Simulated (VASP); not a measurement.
# Ta2Ag2HgS5 (a cell with a defect) in VASP: notebook

Runs on Ta2Ag2HgS5 (a cell with a defect). Level: PBE. Tasks: single point.

All numbers are computed with VASP 6.6.1; they aren't measurements. Logs are shortened: lines on timing, memory, paths and dates and some standing lists are left out, and cuts for length are marked.

## 1. Starting point

The cell holds a defect, 10 atoms: a = 3.390 Å, b = 7.632 Å, c = 8.158 Å, α = 91.10°, β = 89.52°, γ = 77.87°.

The cell was built by a generator and needn't be a form met in nature.

## 2. Single point, PBE

INCAR

```
PREC = Accurate ; ENCUT = 520
EDIFF = 1E-7 ; ISMEAR = 0
SIGMA = 0.1 ; LREAL = F
LASPH = T ; NELM = 100
ALGO = Fast ; ISIF = 2
LWAVE = F ; LCHARG = F
GGA = PE ; NBANDS = 54
```

KPOINTS

```
regular mesh
0
Gamma
  4 2 2
```

POSCAR

```
Ta2Ag2HgS5
1.0
    3.3901410000      0.0212980000     -0.0145240000
    1.6507110000     -7.4510770000      0.0728590000
    0.0333410000      0.0883060000     -8.1571310000
Ag S Ta Hg
2 5 2 1
Direct
    0.0245674402     -0.0096793594      0.7428613019
    0.0234054654      0.9933096522      0.2433041233
    0.8178896209      0.2031332395      0.0307906120
    0.1633439551      0.7696461738      0.5239961505
    0.6916715509      0.6438382856      0.8345573433
    0.3897955160      0.3196073964      0.3336970910
    0.6750642990      0.6422610949      0.1768209763
    0.2434113675      0.4769530704      0.0199293130
    0.7272490255      0.5189546172      0.5042790105
    0.3118133181      0.3497895169      0.6999934827
```

Potentials or basis: VASP PAW PBE potentials, release 64 (Ag, S, Ta_pv, Hg).

On the command line:

```bash
$ cat potpaw_PBE.64/Ag/POTCAR potpaw_PBE.64/S/POTCAR potpaw_PBE.64/Ta_pv/POTCAR potpaw_PBE.64/Hg/POTCAR > POTCAR
$ mpirun -np 1 vasp_std > vasp.out
```

OUTCAR:

```text
PREC = Accurate
   ENCUT = 520
   EDIFF = 1E-7
   ISMEAR = 0
   LREAL = F
   LASPH = T
   NELM = 100
   ISIF = 2
   GGA = PE

 ion  position               nearest neighbor table
   1  0.025  0.990  0.743-   4 2.40   3 2.83  10 3.12   5 3.18  10 3.28
   2  0.023  0.993  0.243-   3 2.39   4 2.87   6 3.00   6 3.09   7 3.13   7 3.19
   3  0.818  0.203  0.031-   2 2.39   8 2.54   8 2.78   1 2.83  10 3.30
   4  0.163  0.770  0.524-   1 2.40   9 2.41   9 2.66   2 2.87
   5  0.692  0.644  0.835-   8 2.56   8 2.66   7 2.79   9 2.83  10 2.92  10 3.01   1 3.18
   6  0.390  0.320  0.334-   9 2.50   9 2.78   8 2.85  10 3.00   2 3.00   2 3.09
   7  0.675  0.642  0.177-   8 2.41   8 2.47   5 2.79   9 2.84   2 3.13   2 3.19
   8  0.243  0.477  0.020-   7 2.41   7 2.47   3 2.54   5 2.56   5 2.66  10 2.76   3 2.78   6 2.85

   9  0.727  0.519  0.504-   4 2.41   6 2.50  10 2.65   4 2.66  10 2.68   6 2.78   5 2.83   7 2.84

  10  0.312  0.350  0.700-   9 2.65   9 2.68   8 2.76   5 2.92   6 3.00   5 3.01   1 3.12   1 3.28
                             3 3.30

  LATTYP: Found a triclinic cell.
 ALAT       =     7.6726553848
 B/A-ratio  =     0.4418599352
 C/A-ratio  =     1.0632143234
 COS(alpha) =     0.0084387328
 COS(beta)  =     0.0228570150
 COS(gamma) =     0.2328654919

  Lattice vectors:

 A1 = (   1.7394300000,   7.4723750000,  -0.0873830000)
 A2 = (   3.3901410000,   0.0212980000,  -0.0145240000)
 A3 = (   0.0333410000,   0.0883060000,  -8.1571310000)

Analysis of symmetry for initial positions (statically):
=====================================================================
 Subroutine PRICEL returns:
 Original cell was already a primitive cell.

 Routine SETGRP: Setting up the symmetry group for a
 triclinic supercell.

 Subroutine GETGRP returns: Found  1 space group operations
 (whereof  1 operations were pure point group operations)
 out of a pool of  2 trial point group operations.

The static configuration has the point symmetry C_1 .

Analysis of symmetry for dynamics (positions and initial velocities):
=====================================================================
 Subroutine PRICEL returns:
 Original cell was already a primitive cell.

 Routine SETGRP: Setting up the symmetry group for a
 triclinic supercell.

 Subroutine GETGRP returns: Found  1 space group operations
 (whereof  1 operations were pure point group operations)
 out of a pool of  2 trial point group operations.

[... 112 lines left out ...]
   TEBEG  =    0.0;   TEEND  =   0.0 temperature during run
   PSTRESS=    0.0 pullay stress
   NELECT =      86.0000    total number of electrons
   NUPDOWN=      -1.0000    fix difference up-down
   EMIN   =  10.00;   EMAX   =-10.00  energy-range for DOS
   EFERMI =   0.00;   METHOD = LEGACY
   ISMEAR =     0;   SIGMA  =   0.10  broadening in eV -4-tet -1-fermi 0-gaus
   EFERMI_NEDOS =   21; number of points for ismear=-14 and -15
   IALGO  =     68    algorithm
   IMIX   =      4    mixing-type and parameters
     AMIX     =   0.40;   BMIX     =  1.00
     AMIX_MAG =   1.60;   BMIX_MAG =  1.00
  volume/ion in A,a.u.               =      20.63       139.22
  Fermi-wavevector in a.u.,A,eV,Ry     =   1.222928  2.310999 20.348228  1.495553
  Thomas-Fermi vector in A             =   2.358057
   LORBIT       =      0    0 simple, 1 ext, 2 COOP (PROOUT), +10 PAW based schemes
   GGA     = PE    functional components
   LHFCALC =     F    Hartree Fock is set to
   AEXX    =    0.0000 exact exchange contribution
   IVDW    =     0    specifies the selected vdW correction
   LEPSILON=     F    determine dielectric tensor
   LRPA    =     F    only Hartree local field effects (RPA)
 non-spin polarized calculation
 RMM-DIIS sequential band-by-band and
 Gauss-broadening in eV      SIGMA  =   0.10
  energy-cutoff  :      520.00
  volume of cell :      206.31
 maximum number of plane-waves:      5582
 NGX is ok and might be reduce to    28
   NGX = 13   NGY = 29   NGZ = 31

 number of electron      85.9999996 magnetization

 Free energy of the ion-electron system (eV)
  ---------------------------------------------------
  ext. energy  EPLUGINS =         0.00000000
  ---------------------------------------------------
  free energy    TOTEN  =       -52.28124589 eV

  energy without entropy =      -52.24965368  energy(sigma->0) =      -52.26544979

 E-fermi :   5.1939     XC(G=0): -10.4022

 val. band max:        5.1783736603   @ k =   0.2500   0.0000   0.0000
 cond. band min:       5.2308393703   @ k =   0.5000   0.5000   0.5000
 fundamental gap:      0.0524657100
 Fermi energy:         5.1939224045

 k-point     1 :       0.0000    0.0000    0.0000
  band No.  band energies     occupation
      1     -30.5916      2.00000
      2     -30.5727      2.00000
      3     -30.4393      2.00000
      4     -30.3128      2.00000
      5     -30.1866      2.00000
      6     -30.1598      2.00000
[... 673 lines left out ...]
     53       8.4029      0.00000
     54       8.8072      0.00000

------------------------ aborting loop because EDIFF is reached ----------------------------------------

  FORCE on cell =-STRESS in cart. coord.  units (eV):
  Direction    XX          YY          ZZ          XY          YZ          ZX
  --------------------------------------------------------------------------------------
  -------------------------------------------------------------------------------------
  Total       -0.8237587     -4.2528797      2.4242482      1.6386673      1.2650036      1.6120105
  in kB       -6.3972034    -33.0273143     18.8263986     12.7256785      9.8238549     12.5186653
  external PRESSURE =      -6.8660397 kB  Pullay stress =       0.0000000 kB

 VOLUME and BASIS-vectors are now :
 -----------------------------------------------------------------------------
  energy-cutoff  :      520.00
  volume of cell :      206.31
      direct lattice vectors                 reciprocal lattice vectors
     3.390141000  0.021298000 -0.014524000     0.294571070  0.065277934  0.001910687
     1.650711000 -7.451077000  0.072859000     0.000835868 -0.134037763 -0.001447625
     0.033341000  0.088306000 -8.157131000    -0.000517026 -0.001313446 -0.122608454

 POSITION                                       TOTAL-FORCE (eV/Angst)
 -----------------------------------------------------------------------------------
      1.74279     -7.31283     -5.98782        -0.072002     -0.711459     -0.621447
      1.72713     -7.37924     -1.91263         0.052823      0.592962     -0.781007
      3.10910     -1.49342     -0.24824         0.768492     -0.923478      1.623427
      1.84169     -5.68494     -4.22060        -0.865144      0.235806      1.206149
      3.43548     -4.70886     -6.77073        -0.378465      0.553062     -0.118147
      1.86017     -2.34365     -2.70439        -0.960713     -1.044733     -0.703553
      3.35465     -4.75554     -1.40536        -0.018800     -0.396612     -1.695957
      1.61317     -3.54687     -0.13135         0.209728      0.682910     -0.852243
      3.33893     -3.80675     -4.08622         1.336368     -2.120682      2.119344
      1.65783     -2.53785     -5.68898        -0.072286      3.132225     -0.176567
 -----------------------------------------------------------------------------------
    total drift:                               -0.000301      0.000203      0.000211

  FREE ENERGIE OF THE ION-ELECTRON SYSTEM (eV)
  ---------------------------------------------------
  free  energy   TOTEN  =       -52.2812458922 eV

  energy  without entropy=      -52.2496536812  energy(sigma->0) =      -52.26544979
```

OSZICAR:

```text
N       E                     dE             d eps       ncg     rms          rms(c)
DAV:   1     0.676694050591E+03    0.67669E+03   -0.42581E+04  1304   0.150E+03
DAV:   2    -0.948739874183E+01   -0.68618E+03   -0.66359E+03  1440   0.373E+02
DAV:   3    -0.559486848786E+02   -0.46461E+02   -0.45612E+02  1530   0.887E+01
DAV:   4    -0.571863386442E+02   -0.12377E+01   -0.12255E+01  1560   0.148E+01
DAV:   5    -0.572171987951E+02   -0.30860E-01   -0.30820E-01  1534   0.233E+00    0.258E+01
RMM:   6    -0.523963730122E+02    0.48208E+01   -0.14992E+01  1473   0.132E+01    0.148E+01
RMM:   7    -0.522548345715E+02    0.14154E+00   -0.29120E+00  1601   0.519E+00    0.744E+00
RMM:   8    -0.522819056395E+02   -0.27071E-01   -0.79205E-01  1660   0.277E+00    0.108E+00
RMM:   9    -0.522843757167E+02   -0.24701E-02   -0.14052E-01  1688   0.132E+00    0.514E-01
RMM:  10    -0.522813776377E+02    0.29981E-02   -0.34016E-02  1729   0.605E-01    0.315E-01
RMM:  11    -0.522809417394E+02    0.43590E-03   -0.73333E-03  1657   0.303E-01    0.192E-01
RMM:  12    -0.522812140826E+02   -0.27234E-03   -0.24658E-03  1889   0.159E-01    0.110E-01
RMM:  13    -0.522812417193E+02   -0.27637E-04   -0.38254E-04  1618   0.765E-02    0.279E-02
RMM:  14    -0.522812430474E+02   -0.13282E-05   -0.11086E-04  1655   0.408E-02    0.119E-02
RMM:  15    -0.522812454711E+02   -0.24237E-05   -0.34252E-05  1797   0.194E-02    0.104E-02
RMM:  16    -0.522812456324E+02   -0.16126E-06   -0.60977E-06  1667   0.918E-03    0.423E-03
RMM:  17    -0.522812458174E+02   -0.18497E-06   -0.19642E-06  1664   0.446E-03    0.244E-03
RMM:  18    -0.522812458922E+02   -0.74835E-07   -0.39540E-07  1197   0.211E-03
   1 F= -.52281246E+02 E0= -.52265450E+02  d E =-.315922E-01
```

It took 1.8 min on 1 thread of Intel Xeon 6975P-C (Granite Rapids), shared host; peak memory 0.39 GiB.

What came out:

* Free energy: -52.2812 eV
* Pressure: -0.7 GPa
* Largest force: 3.282 eV/Å
* Band gap on the k mesh: none (metal or under the smearing width)

Forces in eV/Å, atoms in the order of the input:
```
Ag  -0.072 -0.711 -0.621
Ag   0.053  0.593 -0.781
S    0.768 -0.923  1.623
S   -0.865  0.236  1.206
S   -0.378  0.553 -0.118
S   -0.961 -1.045 -0.704
S   -0.019 -0.397 -1.696
Ta   0.210  0.683 -0.852
Ta   1.336 -2.121  2.119
Hg  -0.072  3.132 -0.177
```

Stress tensor (GPa, compression positive):
```
-0.64  1.27  1.25
 1.27 -3.30  0.98
 1.25  0.98  1.88
```

Levels at points of the mesh, in eV from the Fermi level:
```
           k point  band 39  band 40  band 41  band 42  band 43  band 44  band 45  band 46  band 47  band 48
(0.00, 0.00, 0.00)    -1.68    -1.61    -1.07    -0.83    -0.29     0.07     0.61     0.96     1.28     1.44
(0.50, 0.00, 0.00)    -2.34    -2.04    -1.51    -1.37    -0.20     0.06     1.38     1.44     1.73     2.33
(0.00, 0.50, 0.00)    -2.07    -1.75    -1.05    -0.89    -0.39     0.10     0.56     1.02     1.25     1.40
(0.50, 0.50, 0.00)    -2.00    -1.91    -1.74    -1.40    -0.24     0.10     1.24     1.37     1.94     2.21
(0.00, 0.00, 0.50)    -1.81    -1.49    -1.34    -0.40    -0.36    -0.17     0.67     1.18     1.27     1.63
(0.50, 0.00, 0.50)    -2.43    -1.95    -1.83    -1.45    -0.07     0.07     0.90     1.97     2.16     2.20
(0.00, 0.50, 0.50)    -1.96    -1.62    -1.39    -0.82    -0.58    -0.16     0.77     1.05     1.29     1.46
(0.50, 0.50, 0.50)    -2.21    -2.13    -2.01    -1.51    -0.09     0.04     0.73     1.87     2.12     2.48
```

Caveat: the k mesh is coarse (spacing up to 0.47 Å⁻¹), so the values aren't converged.

## 3. Single point, PBE

INCAR

```
ALGO = Fast ; EDIFF = 1E-6
ENCUT = 520 ; GGA = PE
ISIF = 2 ; ISMEAR = 0
LASPH = True ; LCHARG = False
LREAL = False ; LWAVE = False
NBANDS = 54 ; NELM = 100
PREC = Accurate ; SIGMA = 0.1
```

KPOINTS

```
k-points
0
Gamma
  4 2 2
```

POSCAR

```
Ta2Ag2HgS5
1.0
    3.3901410000      0.0212980000     -0.0145240000
    1.6507110000     -7.4510770000      0.0728590000
    0.0333410000      0.0883060000     -8.1571310000
Ag S Ta Hg
2 5 2 1
Direct
    0.0467685187     -0.0193870248      0.7391650587
    0.0452436194      0.9866836613      0.2389003764
    0.7701633239      0.2079768005      0.0245987382
    0.1818628880      0.7484626132      0.5236704990
    0.6868197187      0.6262479439      0.8338364836
    0.3893636434      0.3100564864      0.3327643369
    0.6804644062      0.6230541159      0.1886696480
    0.2254479420      0.4838504470      0.0273067153
    0.7273448695      0.5244261132      0.4922582714
    0.3088985670      0.3574347916      0.7079500009
```

Potentials or basis: VASP PAW PBE potentials, release 64 (Ag, S, Ta_pv, Hg).

On the command line:

```bash
$ cat potpaw_PBE.64/Ag/POTCAR potpaw_PBE.64/S/POTCAR potpaw_PBE.64/Ta_pv/POTCAR potpaw_PBE.64/Hg/POTCAR > POTCAR
$ mpirun -np 1 vasp_std > vasp.out
```

Run time: 98 s. Hardware: 1 thread of Intel Xeon 6975P-C (Granite Rapids), shared host; peak memory 0.4 GiB.

Results (log left out):

| Property | Result |
| --- | --- |
| Free energy | -51.9312 eV |
| Pressure | 2.6 GPa |
| Largest force | 3.072 eV/Å |
| Band gap on the k mesh | none (metal or under the smearing width) |

Forces on the atoms (eV/Å):
```
Ag  -0.085 -0.701 -0.495
Ag  -0.005  0.164 -0.398
S    1.043 -0.257  1.343
S   -1.840 -2.033  0.892
S   -0.305 -0.547 -0.451
S   -0.865 -1.058 -0.460
S   -0.486 -1.822 -1.761
Ta   0.667  2.066 -0.323
Ta   1.829  1.158  1.139
Hg   0.047  3.028  0.514
```

Stress tensor (GPa, compression positive):
```
2.02 3.03 2.16
3.03 1.16 2.43
2.16 2.43 4.52
```

Levels at points of the mesh, in eV from the Fermi level:
| k point | band 41 | band 42 | band 43 | band 44 | band 45 | band 46 |
| --- | --- | --- | --- | --- | --- | --- |
| (0.00, 0.00, 0.00) | -1.08 | -1.02 | -0.36 | -0.02 | 0.59 | 0.76 |
| (0.50, 0.00, 0.00) | -1.67 | -1.53 | -0.15 | 0.04 | 1.26 | 1.37 |
| (0.00, 0.50, 0.00) | -1.28 | -0.99 | -0.60 | 0.04 | 0.51 | 1.02 |
| (0.50, 0.50, 0.00) | -1.77 | -1.53 | -0.16 | 0.10 | 1.11 | 1.28 |
| (0.00, 0.00, 0.50) | -1.42 | -0.35 | -0.26 | -0.22 | 0.74 | 1.00 |
| (0.50, 0.00, 0.50) | -2.00 | -1.32 | -0.02 | 0.20 | 0.90 | 1.81 |
| (0.00, 0.50, 0.50) | -1.44 | -0.85 | -0.40 | -0.13 | 0.66 | 0.88 |
| (0.50, 0.50, 0.50) | -2.25 | -1.36 | -0.04 | 0.20 | 0.65 | 1.75 |

Caveat: the k mesh is coarse (spacing up to 0.47 Å⁻¹), so the values aren't converged. Spin-orbit coupling is left out, which matters for the levels of Hg, Ta.

[end of part 1 of 2]
